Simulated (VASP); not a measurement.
Level of theory: PBEsol GGA, VASP's PBE PAW potentials (set 64) (plane waves; VASP).

A VASP calculation is set up with these files.

KPOINTS:
```
Automatic mesh
0
G
5 5 5
0 0 0
```

**INCAR**
```
# general
SYSTEM  = Eu(AlGa)2
PREC    = Accurate
ENCUT   = 300
LREAL   = .False.
LASPH   = .True.

# electronic loop
EDIFF   = 1E-6
NELM    = 100
ALGO    = Normal
LMAXMIX = 6

# smearing
ISMEAR  = 0
SIGMA   = 0.272

# functional
GGA     = PS

# spin
ISPIN   = 2

# ions
ISIF    = 2

# output
LWAVE   = .False.
LCHARG  = .False.
LORBIT  = 11
```

**POSCAR**
```
Eu(AlGa)2
1
   -2.1816500000     2.1816500000     5.5973420000
    2.1816500000    -2.1816500000     5.5973420000
    2.1816500000     2.1816500000    -5.5973420000
Eu Al Ga
1 2 2
Direct
  0.0000000000   0.0000000000   0.0000000000
  0.7500000000   0.2500000000   0.5000000000
  0.2500000000   0.7500000000   0.5000000000
  0.6141200000   0.6141200000   0.0000000000
  0.3858800000   0.3858800000   0.0000000000
```

POTCAR, in this order: Eu Al Ga_d (PBE.64 set). Program: vasp_std. The INCAR's line for the spin-polarised start is left out here.

Output

File OUTCAR:
```
 ion  position               nearest neighbor table
   1  0.000  0.000  0.000-
   2  0.750  0.250  0.500-   5 2.66   4 2.66   5 2.66   4 2.66   3 3.09   3 3.09   3 3.09   3 3.09
  LATTYP: Found a body centered tetragonal cell.
 ALAT       =     4.3633000000
 C/A-ratio  =     2.5656461852
 Subroutine PRICEL returns:
 Original cell was already a primitive cell.
 Subroutine GETGRP returns: Found 16 space group operations
The static configuration has the point symmetry D_4h.
The dynamic configuration has the point symmetry D_4h.
The overall configuration has the point symmetry D_4h.
 Subroutine INISYM returns: Found 16 space group operations
 Subroutine IBZKPT returns following result:
 Found     18 irreducible k-points:

 Following reciprocal coordinates:
            Coordinates               Weight
  0.000000  0.000000  0.000000      1.000000
  0.200000 -0.000000  0.000000      8.000000
  0.400000  0.000000 -0.000000      8.000000
  0.200000  0.200000  0.000000      8.000000
  0.400000  0.200000 -0.000000     16.000000
 -0.400000  0.200000  0.000000     16.000000
 -0.200000  0.200000  0.000000      4.000000
...
```

File OSZICAR:
```
       N       E                     dE             d eps       ncg     rms          rms(c)
DAV:   1     0.291081468708E+03    0.29108E+03   -0.15406E+04  2552   0.197E+03
DAV:   2     0.307407141380E+02   -0.26034E+03   -0.23332E+03  2803   0.356E+02
DAV:   3    -0.212690212380E+02   -0.52010E+02   -0.51346E+02  2669   0.137E+02
DAV:   4    -0.262762794157E+02   -0.50073E+01   -0.49822E+01  3800   0.383E+01
DAV:   5    -0.264911278607E+02   -0.21485E+00   -0.21459E+00  4040   0.882E+00    0.301E+01
DAV:   6    -0.295875085519E+02   -0.30964E+01   -0.26749E+00  3568   0.130E+01    0.190E+01
DAV:   7    -0.287979029706E+02    0.78961E+00   -0.67734E-01  3252   0.523E+00    0.745E+00
DAV:   8    -0.287702275245E+02    0.27675E-01   -0.93462E-02  3848   0.213E+00    0.432E+00
DAV:   9    -0.287861729252E+02   -0.15945E-01   -0.13114E-01  3575   0.330E+00    0.367E+00
DAV:  10    -0.287571672990E+02    0.29006E-01   -0.39237E-02  3448   0.194E+00    0.102E+00
DAV:  11    -0.287580601812E+02   -0.89288E-03   -0.43775E-03  4262   0.522E-01    0.733E-01
DAV:  12    -0.287572583597E+02    0.80182E-03   -0.16423E-03  3654   0.324E-01    0.239E-01
DAV:  13    -0.287571801992E+02    0.78160E-04   -0.33555E-04  4222   0.140E-01    0.718E-02
DAV:  14    -0.287571820996E+02   -0.19004E-05   -0.64884E-05  3885   0.370E-02    0.334E-02
DAV:  15    -0.287571900290E+02   -0.79294E-05   -0.11886E-05  3688   0.259E-02    0.450E-02
DAV:  16    -0.287571859094E+02    0.41196E-05   -0.82766E-06  2586   0.195E-02    0.204E-02
DAV:  17    -0.287571846231E+02    0.12862E-05   -0.14456E-06  2214   0.115E-02    0.722E-03
DAV:  18    -0.287571845516E+02    0.71567E-07   -0.61401E-07  1966   0.594E-03
   1 F= -.28757185E+02 E0= -.28702947E+02  d E =-.108474E+00  mag=     6.9505
```

File OUTCAR:
```
------------------------ aborting loop because EDIFF is reached ----------------------------------------
  FORCE on cell =-STRESS in cart. coord.  units (eV):
  Direction    XX          YY          ZZ          XY          YZ          ZX
  --------------------------------------------------------------------------------------
  Total       -3.7594506     -3.7594506     -3.6995441      0.0000000     -0.0000000      0.0000000
  in kB      -56.5227099    -56.5227099    -55.6220252      0.0000000     -0.0000000      0.0000000
  external PRESSURE =     -56.2224817 kB  Pullay stress =       0.0000000 kB
  volume of cell :      106.56
      direct lattice vectors                 reciprocal lattice vectors
    -2.181650000  2.181650000  5.597342000     0.000000000  0.229184333  0.089328113
     2.181650000 -2.181650000  5.597342000     0.229184333  0.000000000  0.089328113
     2.181650000  2.181650000 -5.597342000     0.229184333  0.229184333  0.000000000
 POSITION                                       TOTAL-FORCE (eV/Angst)
 -----------------------------------------------------------------------------------
      0.00000      0.00000      0.00000         0.000000      0.000000     -0.000000
     -0.00000      2.18165      2.79867         0.000000      0.000000     -0.000000
      2.18165     -0.00000      2.79867         0.000000      0.000000     -0.000000
      0.00000      0.00000      6.87488         0.000000      0.000000     -0.021986
      0.00000      0.00000      4.31980        -0.000000     -0.000000      0.021986
 -----------------------------------------------------------------------------------
    total drift:                               -0.000000      0.000000      0.000000
  FREE ENERGIE OF THE ION-ELECTRON SYSTEM (eV)
  ---------------------------------------------------
  free  energy   TOTEN  =       -28.7571845516 eV

  energy  without entropy=      -28.6487103628  energy(sigma->0) =      -28.70294746

 total charge

# of ion       s       p       d       f       tot
--------------------------------------------------
    1        2.028   5.681   0.365   6.590  14.665
    2        0.418   0.340   0.000   0.000   0.759
    3        0.418   0.340   0.000   0.000   0.759
    4        0.925   0.842   9.941   0.000  11.708
    5        0.925   0.842   9.941   0.000  11.708
--------------------------------------------------
tot          4.714   8.047  20.247   6.590  39.597

 magnetization (x)

# of ion       s       p       d       f       tot
--------------------------------------------------
    1       -0.009  -0.090   0.091   6.565   6.557
    2       -0.006  -0.003   0.000   0.000  -0.009
    3       -0.006  -0.003   0.000   0.000  -0.009
    4       -0.002  -0.010   0.003   0.000  -0.009
    5       -0.002  -0.010   0.003   0.000  -0.009
--------------------------------------------------
tot         -0.025  -0.116   0.098   6.565   6.522
```
(Selected blocks of OUTCAR.)

At this cut-off the stress carries a Pulay error, which pulls relaxed volumes low. The run has a spin-polarised start.

The structure comes from a computed database's Al2EuGa2 entry (I4/mmm); how it stands against other phases isn't given here. The cell was not relaxed at this level. The k-mesh is coarse (spacing up to 0.41 per Å, 2π included), so the numbers may not be converged in it.
